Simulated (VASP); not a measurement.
These are optB86b-vdW, VASP's PBE PAW potentials (set 64) (plane waves; VASP) values and carry that method's errors.

The input files of a VASP run:

KPOINTS:
```
k-points along high-symmetry lines
15
Line-mode
Reciprocal
  0.000000   0.000000   0.000000 ! GAMMA
  0.500000   0.000000   0.500000 ! X

  0.500000   0.000000   0.500000 ! X
  0.625000   0.250000   0.625000 ! U

  0.375000   0.375000   0.750000 ! K
  0.000000   0.000000   0.000000 ! GAMMA

  0.000000   0.000000   0.000000 ! GAMMA
  0.500000   0.500000   0.500000 ! L

  0.500000   0.500000   0.500000 ! L
  0.500000   0.250000   0.750000 ! W

  0.500000   0.250000   0.750000 ! W
  0.500000   0.000000   0.500000 ! X
```

**INCAR**
```
SYSTEM = NiSi2
PREC = Accurate
ENCUT = 520
EDIFF = 1E-7
NELM = 100
ALGO = Normal
LREAL = .FALSE.
LASPH = .TRUE.
ISMEAR = 0
SIGMA = 0.05
GGA = MK
PARAM1 = 0.1234
PARAM2 = 1.0
LUSE_VDW = .TRUE.
AGGAC = 0.0
LMAXMIX = 4
LWAVE = .FALSE.
LCHARG = .FALSE.
LORBIT = 11
ICHARG = 11
```

### POSCAR
```
NiSi2
1
    0.0000000000     2.7197143465     2.7197143465
    2.7197143465     0.0000000000     2.7197143465
    2.7197143465     2.7197143465     0.0000000000
Si Ni
2 1
Direct
  0.2500000000   0.2500000000   0.2500000000
  0.7500000000   0.7500000000   0.7500000000
  0.0000000000   0.0000000000   0.0000000000
```

POTCAR, in this order: Si Ni (PBE.64 set). Program: vasp_std. Read from the step before: CHGCAR.

The resulting files:

OSZICAR:
```
       N       E                     dE             d eps       ncg     rms          rms(c)
DAV:   1     0.763088366932E+02    0.76309E+02   -0.81341E+03  2356   0.143E+03
DAV:   2    -0.776281423980E+01   -0.84072E+02   -0.79541E+02  2430   0.253E+02
DAV:   3    -0.115393377196E+02   -0.37765E+01   -0.36388E+01  3096   0.592E+01
DAV:   4    -0.116042036575E+02   -0.64866E-01   -0.64702E-01  2859   0.691E+00
DAV:   5    -0.116059831135E+02   -0.17795E-02   -0.17791E-02  3036   0.120E+00
DAV:   6    -0.116060603126E+02   -0.77199E-04   -0.77199E-04  3367   0.220E-01
DAV:   7    -0.116060615289E+02   -0.12164E-05   -0.12163E-05  2994   0.231E-02
DAV:   8    -0.116060615991E+02   -0.70127E-07   -0.70040E-07  2571   0.403E-03
   1 F= -.11606062E+02 E0= -.11605193E+02  d E =-.173715E-02
```

### OUTCAR
```
 val. band max:       10.2571455632   @ k =   0.6161   0.2321   0.6161

 cond. band min:      10.2958804796   @ k =   0.1071   0.0000   0.1071



 k-point     1 :       0.0000    0.0000    0.0000
  band No.  band energies     occupation
      1      -3.5253      2.00000
      2       5.0393      2.00000
      3       5.0393      2.00000
      4       5.0393      2.00000
      5       6.7053      2.00000
      6       6.7053      2.00000
      7       9.6742      2.00000
      8      11.8027      0.00000
      9      11.8027      0.00000
     10      11.8027      0.00000
     11      12.4664      0.00000
     12      12.4664      0.00000
     13      12.4664      0.00000

 k-point     2 :       0.0357    0.0000    0.0357
  band No.  band energies     occupation
      1      -3.5004      2.00000
      2       4.9978      2.00000
      3       5.0415      2.00000
      4       5.0415      2.00000
      5       6.6907      2.00000
      6       6.7099      2.00000
      7       9.6721      2.00000
      8      11.4167      0.00000
      9      11.4167      0.00000
     10      11.8864      0.00000
     11      12.3571      0.00000
     12      12.8847      0.00000
     13      12.8847      0.00000

 k-point     3 :       0.0714    0.0000    0.0714
  band No.  band energies     occupation
      1      -3.4258      2.00000
      2       4.8800      2.00000
      3       5.0483      2.00000
      4       5.0483      2.00000
      5       6.6463      2.00000
      6       6.7237      2.00000
      7       9.6669      2.00000
      8      10.8506      0.00000
      9      10.8506      0.00000
     10      12.0209      0.00000
     11      12.1294      0.00000
     12      13.5418      0.00000
     13      13.5418      0.00000

 k-point     4 :       0.1071    0.0000    0.1071
  band No.  band energies     occupation
      1      -3.3018      2.00000
      2       4.7022      2.00000
      3       5.0605      2.00000
      4       5.0605      2.00000
...
```

The density is held fixed in this step, so its total energy and stress have no physical meaning.

The compound is NiSi2 in the fluorite structure. It is a metal here: the number of filled bands changes along the path, and the printed band edges are only the highest filled and lowest empty levels at the sampled k-points, so their difference is no band gap. It was relaxed first. The run is not spin-polarised, so no magnetic state was tried.
